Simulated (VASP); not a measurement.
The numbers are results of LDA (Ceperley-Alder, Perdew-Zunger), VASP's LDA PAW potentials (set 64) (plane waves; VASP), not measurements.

Input for VASP

POSCAR:
```
Mg3Sb2
1
    4.5028936632     0.0000000000     0.0000000000
   -2.2514468316     3.8996198455    -0.0000000000
    0.0000000000    -0.0000000000     7.1032691043
Mg Sb
3 2
Direct
  1.0000000000   0.0000000000   0.0000000000
  0.3333330000   0.6666670000   0.3673139335
  0.6666670000   0.3333330000   0.6326860665
  0.3333330000   0.6666670000   0.7758683426
  0.6666670000   0.3333330000   0.2241316574
```

### INCAR
```
# general
SYSTEM  =Mg3Sb2
PREC    =Accurate
ENCUT   =400
LREAL   =.FALSE.
LASPH   =.TRUE.

# electronic loop
EDIFF   =1E-8
NELM    =100
ALGO    =Normal
LMAXMIX =4

# smearing
ISMEAR  =0
SIGMA   =0.01

# ions
IBRION  =8
NSW     =1

# output
LWAVE   =.FALSE.
LCHARG  =.FALSE.

# other
LEPSILON=.TRUE.
```

### KPOINTS
```
K-points
0
Gamma
7 7 4
0 0 0
```

POTCAR, in this order: Mg Sb (LDA.64 set). Program: vasp_std.

The run wrote:

OSZICAR:
```
...
RMM:   5    -0.537544438622E+01   -0.44902E-01   -0.11131E-02  1138   0.578E-01    0.841E-02
RMM:   6    -0.538446078224E+01   -0.90164E-02   -0.10039E-03  1180   0.144E-01    0.503E-02
RMM:   7    -0.538533592757E+01   -0.87515E-03   -0.81890E-05  1168   0.414E-02    0.181E-02
RMM:   8    -0.538472997977E+01    0.60595E-03   -0.28052E-05  1181   0.149E-02    0.120E-03
RMM:   9    -0.538478279731E+01   -0.52818E-04   -0.30075E-05  1216   0.361E-03    0.154E-03
RMM:  10    -0.538477861029E+01    0.41870E-05   -0.75341E-06  1214   0.120E-03    0.462E-04
RMM:  11    -0.538481894258E+01   -0.40332E-04   -0.69276E-06  1203   0.820E-04    0.119E-04
RMM:  12    -0.538481772006E+01    0.12225E-05   -0.18999E-06   828   0.411E-04    0.853E-05
RMM:  13    -0.538481536701E+01    0.23531E-05   -0.18962E-06   822   0.423E-04    0.257E-05
RMM:  14    -0.538481591351E+01   -0.54650E-06   -0.22627E-06   444   0.384E-04    0.265E-06
 Linear response DOF=           6
 Linear response progress:
  Degree of freedom:   1/  6
       N       E                     dE             d eps       ncg     rms          rms(c)
RMM:   1    -0.265033700512E-02   -0.26503E-02   -0.21247E-03  2914   0.360E-01
RMM:   2    -0.217298549152E-02    0.47735E-03   -0.21265E-04  2265   0.880E-02    0.263E-02
RMM:   3    -0.215970282191E-02    0.13283E-04   -0.10608E-05  2411   0.193E-02    0.151E-02
RMM:   4    -0.215493872829E-02    0.47641E-05   -0.90237E-06  2334   0.151E-02    0.241E-03
RMM:   5    -0.215061310637E-02    0.43256E-05   -0.13093E-07  2526   0.335E-03    0.707E-04
RMM:   6    -0.214803316989E-02    0.25799E-05   -0.68102E-08  2494   0.110E-03    0.171E-04
RMM:   7    -0.214764095328E-02    0.39222E-06   -0.21712E-09  2575   0.275E-04    0.389E-05
RMM:   8    -0.214769750724E-02   -0.56554E-07   -0.73700E-09  2641   0.876E-05    0.109E-05
RMM:   9    -0.214770550764E-02   -0.80004E-08   -0.55691E-09  2718   0.362E-05    0.157E-06
 Linear response progress:
  Degree of freedom:   2/  6
       N       E                     dE             d eps       ncg     rms          rms(c)
RMM:   1    -0.357898054500E-02   -0.35790E-02    0.33321E-03  1644   0.396E-01
RMM:   2    -0.283222081693E-02    0.74676E-03   -0.36743E-04  1071   0.111E-01    0.355E-02
RMM:   3    -0.272188423600E-02    0.11034E-03   -0.99571E-05  1121   0.382E-02    0.192E-02
RMM:   4    -0.264712751334E-02    0.74757E-04   -0.10716E-04  1178   0.350E-02    0.587E-03
RMM:   5    -0.263199696175E-02    0.15131E-04   -0.53610E-06  1157   0.117E-02    0.159E-03
RMM:   6    -0.263023862945E-02    0.17583E-05    0.32532E-08  1133   0.236E-03    0.644E-04
RMM:   7    -0.262987524870E-02    0.36338E-06    0.59578E-08  1176   0.741E-04    0.212E-04
RMM:   8    -0.263018074428E-02   -0.30550E-06    0.10520E-09  1140   0.221E-04    0.641E-05
RMM:   9    -0.263021504341E-02   -0.34299E-07   -0.52019E-08  1183   0.114E-04    0.747E-06
RMM:  10    -0.263021907188E-02   -0.40285E-08    0.11051E-08  1196   0.204E-05    0.394E-06
 Linear response progress:
  Degree of freedom:   3/  6
       N       E                     dE             d eps       ncg     rms          rms(c)
RMM:   1    -0.283293254046E-02   -0.28329E-02   -0.13616E-03  4941   0.396E-01
RMM:   2    -0.240195775887E-02    0.43097E-03   -0.21747E-04  3795   0.915E-02    0.285E-02
RMM:   3    -0.238335827923E-02    0.18599E-04   -0.13512E-05  4105   0.224E-02    0.163E-02
RMM:   4    -0.237803098401E-02    0.53273E-05   -0.10118E-05  3924   0.177E-02    0.295E-03
RMM:   5    -0.237392734513E-02    0.41036E-05    0.16618E-07  4232   0.469E-03    0.565E-04
RMM:   6    -0.237256773592E-02    0.13596E-05   -0.95810E-08  4220   0.121E-03    0.222E-04
RMM:   7    -0.237214009000E-02    0.42765E-06    0.19922E-08  4193   0.349E-04    0.458E-05
RMM:   8    -0.237221517358E-02   -0.75084E-07    0.13921E-08  4349   0.144E-04    0.155E-05
RMM:   9    -0.237221601248E-02   -0.83890E-09    0.19211E-08  4698   0.535E-05    0.202E-06
 Linear response progress:
  Degree of freedom:   4/  6
       N       E                     dE             d eps       ncg     rms          rms(c)
RMM:   1    -0.412970066208E-02   -0.41297E-02    0.73842E-04  1590   0.427E-01
RMM:   2    -0.322297439987E-02    0.90673E-03   -0.36815E-04  1069   0.114E-01    0.330E-02
RMM:   3    -0.318028720055E-02    0.42687E-04   -0.36326E-05  1137   0.288E-02    0.183E-02
RMM:   4    -0.315216768181E-02    0.28120E-04   -0.29993E-05  1145   0.220E-02    0.496E-03
RMM:   5    -0.314726775548E-02    0.48999E-05   -0.29309E-06  1169   0.770E-03    0.114E-03
RMM:   6    -0.314665785948E-02    0.60990E-06   -0.51188E-08  1145   0.165E-03    0.506E-04
RMM:   7    -0.314635463888E-02    0.30322E-06   -0.79789E-09  1171   0.672E-04    0.126E-04
RMM:   8    -0.314645401044E-02   -0.99372E-07    0.12763E-08  1175   0.175E-04    0.535E-05
RMM:   9    -0.314648143700E-02   -0.27427E-07    0.52020E-09  1195   0.614E-05    0.110E-05
RMM:  10    -0.314649296501E-02   -0.11528E-07    0.36204E-09  1190   0.297E-05    0.279E-06
RMM:  11    -0.314649490984E-02   -0.19448E-08    0.16872E-08  1213   0.174E-05    0.100E-06
 Linear response progress:
  Degree of freedom:   5/  6
       N       E                     dE             d eps       ncg     rms          rms(c)
RMM:   1    -0.299000816859E-01   -0.29900E-01    0.55095E-02  4572   0.143E+00
RMM:   2    -0.298033991976E-01    0.96682E-04   -0.15450E-03  3815   0.232E-01    0.610E-02
RMM:   3    -0.299345290830E-01   -0.13113E-03   -0.14814E-04  4069   0.607E-02    0.346E-02
RMM:   4    -0.302505110014E-01   -0.31598E-03   -0.12311E-04  3911   0.487E-02    0.570E-03
RMM:   5    -0.302662695574E-01   -0.15759E-04    0.39346E-06  4244   0.112E-02    0.116E-03
RMM:   6    -0.302645302158E-01    0.17393E-05   -0.72778E-06  4316   0.231E-03    0.752E-04
RMM:   7    -0.302631377335E-01    0.13925E-05   -0.58790E-07  4288   0.718E-04    0.101E-04
RMM:   8    -0.302632677597E-01   -0.13003E-06   -0.19743E-07  4302   0.241E-04    0.277E-05
RMM:   9    -0.302629859026E-01    0.28186E-06   -0.45936E-08  4855   0.952E-05    0.141E-05
RMM:  10    -0.302631042177E-01   -0.11832E-06   -0.84782E-08  5777   0.603E-05    0.211E-06
RMM:  11    -0.302630968370E-01    0.73806E-08   -0.95641E-08  5849   0.502E-05    0.741E-07
 Linear response progress:
  Degree of freedom:   6/  6
       N       E                     dE             d eps       ncg     rms          rms(c)
RMM:   1    -0.382069888797E-01   -0.38207E-01    0.57472E-02  1235   0.145E+00
RMM:   2    -0.369359947740E-01    0.12710E-02   -0.16221E-03  1069   0.240E-01    0.517E-02
RMM:   3    -0.369632474741E-01   -0.27253E-04   -0.32257E-04  1105   0.717E-02    0.268E-02
RMM:   4    -0.370810621766E-01   -0.11781E-03   -0.76705E-05  1132   0.338E-02    0.976E-03
RMM:   5    -0.371334712169E-01   -0.52409E-04   -0.60237E-06  1140   0.119E-02    0.183E-03
RMM:   6    -0.371392246196E-01   -0.57534E-05   -0.32249E-07  1176   0.270E-03    0.807E-04
RMM:   7    -0.371377972509E-01    0.14274E-05   -0.43083E-08  1159   0.930E-04    0.176E-04
RMM:   8    -0.371374075689E-01    0.38968E-06    0.44501E-11  1195   0.205E-04    0.647E-05
RMM:   9    -0.371376237461E-01   -0.21618E-06   -0.62748E-10  1163   0.104E-04    0.134E-05
RMM:  10    -0.371376220177E-01    0.17284E-08    0.26559E-09  1246   0.536E-05    0.336E-06
 Linear response finished
```

**OUTCAR**
```
------------------------ aborting loop because EDIFF is reached ----------------------------------------

 HEAD OF MICROSCOPIC STATIC DIELECTRIC TENSOR (INDEPENDENT PARTICLE, excluding Hartree and local field effects)
 ------------------------------------------------------
          16.246863     0.000000     0.000000
          -0.000000    16.246859     0.000000
           0.000000    -0.000000    16.914619
 ------------------------------------------------------

 MACROSCOPIC STATIC DIELECTRIC TENSOR (including local field effects in DFT)
 ------------------------------------------------------
          14.871644     0.000000     0.000000
          -0.000000    14.871640    -0.000000
           0.000000     0.000000    15.656323
 ------------------------------------------------------

 PIEZOELECTRIC TENSOR (including local field effects)  for field in x, y, z        (e  Angst)
          XX          YY          ZZ          XY          YZ          ZX
  --------------------------------------------------------------------------------
  x     0.00000     0.00000     0.00000     0.00000     0.00000     0.00000
  y     0.00000     0.00000     0.00000     0.00000     0.00000     0.00000
  z     0.00000     0.00000     0.00000     0.00000     0.00000     0.00000

 PIEZOELECTRIC TENSOR (including local field effects)  for field in x, y, z        (C/m^2)
          XX          YY          ZZ          XY          YZ          ZX
  --------------------------------------------------------------------------------
  x     0.00000     0.00000     0.00000     0.00000     0.00000     0.00000
  y     0.00000     0.00000     0.00000     0.00000     0.00000     0.00000
  z     0.00000     0.00000     0.00000     0.00000     0.00000     0.00000

 BORN EFFECTIVE CHARGES (including local field effects) (in |e|, cummulative output)
 ---------------------------------------------------------------------------------
 ion    1
    1     3.21944     0.00000     0.00000
    2     0.00000     3.21944     0.00000
    3     0.00000     0.00000     2.99088
 ion    2
    1     1.86604     0.00000     0.00000
    2     0.00000     1.86604     0.00000
    3    -0.00000     0.00000     1.81596
 ion    3
    1     1.86604     0.00000     0.00000
    2     0.00000     1.86604     0.00000
    3     0.00000     0.00000     1.81596
 ion    4
    1    -3.47576     0.00000    -0.00000
    2     0.00000    -3.47576    -0.00000
    3    -0.00000    -0.00000    -3.31140
 ion    5
    1    -3.47576     0.00000    -0.00000
    2     0.00000    -3.47576    -0.00000
    3     0.00000    -0.00000    -3.31140

   1 f  =    7.524619 THz    47.278578 2PiTHz  250.994288 cm-1    31.119312 meV
             X         Y         Z           dx          dy          dz
      0.000000  0.000000  0.000000     0.000000    0.000000   -0.566783
     -0.000002  2.599748  2.609130     0.000000    0.000000    0.568470
      2.251449  1.299872  4.494139    -0.000000   -0.000000    0.568470
     -0.000002  2.599748  5.511202     0.000000    0.000000   -0.127361
      2.251449  1.299872  1.592067    -0.000000   -0.000000   -0.127361

   2 f  =    7.413821 THz    46.582412 2PiTHz  247.298456 cm-1    30.661087 meV
             X         Y         Z           dx          dy          dz
      0.000000  0.000000  0.000000     0.000000    0.000000    0.000000
     -0.000002  2.599748  2.609130     0.675639   -0.000000   -0.000000
      2.251449  1.299872  4.494139    -0.675639    0.000000   -0.000000
     -0.000002  2.599748  5.511202     0.208595   -0.000000    0.000000
      2.251449  1.299872  1.592067    -0.208595    0.000000    0.000000

   3 f  =    7.413820 THz    46.582407 2PiTHz  247.298427 cm-1    30.661083 meV
             X         Y         Z           dx          dy          dz
      0.000000  0.000000  0.000000    -0.000000   -0.000000    0.000000
     -0.000002  2.599748  2.609130     0.000000    0.675639   -0.000000
      2.251449  1.299872  4.494139    -0.000000   -0.675639   -0.000000
     -0.000002  2.599748  5.511202     0.000000    0.208595    0.000000
      2.251449  1.299872  1.592067    -0.000000   -0.208595    0.000000

   4 f  =    6.815903 THz    42.825579 2PiTHz  227.354036 cm-1    28.188295 meV
             X         Y         Z           dx          dy          dz
      0.000000  0.000000  0.000000    -0.012141   -0.000000    0.000000
     -0.000002  2.599748  2.609130     0.646563    0.000000   -0.000000
      2.251449  1.299872  4.494139     0.646563    0.000000    0.000000
     -0.000002  2.599748  5.511202    -0.286151   -0.000000    0.000000
      2.251449  1.299872  1.592067    -0.286151   -0.000000    0.000000

   5 f  =    6.815902 THz    42.825574 2PiTHz  227.354009 cm-1    28.188292 meV
             X         Y         Z           dx          dy          dz
      0.000000  0.000000  0.000000    -0.000000    0.012141   -0.000000
     -0.000002  2.599748  2.609130     0.000000   -0.646563   -0.000000
      2.251449  1.299872  4.494139     0.000000   -0.646563    0.000000
     -0.000002  2.599748  5.511202    -0.000000    0.286151    0.000000
      2.251449  1.299872  1.592067    -0.000000    0.286151   -0.000000

   6 f  =    6.670237 THz    41.910334 2PiTHz  222.495154 cm-1    27.585871 meV
             X         Y         Z           dx          dy          dz
      0.000000  0.000000  0.000000    -0.000000    0.000000    0.000000
     -0.000002  2.599748  2.609130     0.000000   -0.000000    0.701037
      2.251449  1.299872  4.494139     0.000000   -0.000000   -0.701037
     -0.000002  2.599748  5.511202    -0.000000    0.000000   -0.092448
      2.251449  1.299872  1.592067     0.000000    0.000000    0.092448

   7 f  =    4.581988 THz    28.789481 2PiTHz  152.838674 cm-1    18.949572 meV
             X         Y         Z           dx          dy          dz
      0.000000  0.000000  0.000000    -0.000000    0.000000    0.775960
     -0.000002  2.599748  2.609130     0.000000    0.000000    0.316393
      2.251449  1.299872  4.494139     0.000000   -0.000000    0.316393
     -0.000002  2.599748  5.511202    -0.000000   -0.000000   -0.314386
      2.251449  1.299872  1.592067     0.000000   -0.000000   -0.314386

   8 f  =    4.102156 THz    25.774604 2PiTHz  136.833181 cm-1    16.965145 meV
...
```
(Selected blocks of OUTCAR.)

The dielectric response may not be converged in the k-mesh; for small gaps it tends to come out too large.

The structure comes from a computed database's Mg3Sb2 entry (P-3m1); how it stands against other phases isn't given here. It was relaxed first.
